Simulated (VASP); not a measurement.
```
CELL_PARAMETERS angstrom
      0.00000     3.09665     3.09665
      3.09665     0.00000     3.09665
      3.09665     3.09665     0.00000
ATOMIC_POSITIONS crystal
  Mn 0.00000 0.00000 0.00000
  Sb 0.25000 0.25000 0.25000
```
Starting moments (μB, in the order of the record's atoms Mn Sb): 4.1 -0.3.

Method: r2SCAN meta-GGA, VASP's PBE PAW potentials (set 64) (plane waves; VASP 6.6.1). Settings: 400 eV cut-off, 11×11×11 Γ-centred mesh, tetrahedra with Blöchl corrections, potentials Mn_pv Sb.

The job: MnSb (relaxed from the zinc blende structure, space group F-43m), 2 atoms, r2SCAN, static run, 400 eV, 11×11×11 Γ-centred mesh, followed in the same run by the bands along six high-symmetry lines with 10 k-points each. Roughly how much core time does it take on a busy server core?

About 5 core-minutes (one run on a shared machine, a rough figure). It had 56 irreducible k-points on the mesh besides those on the lines, 15 bands, up to 1092 plane waves and 21 electronic steps.

The structure was generated: MnSb was put into the zinc blende type (F-43m), which need not be its known phase. It was relaxed first, which changed the volume by -10 %.
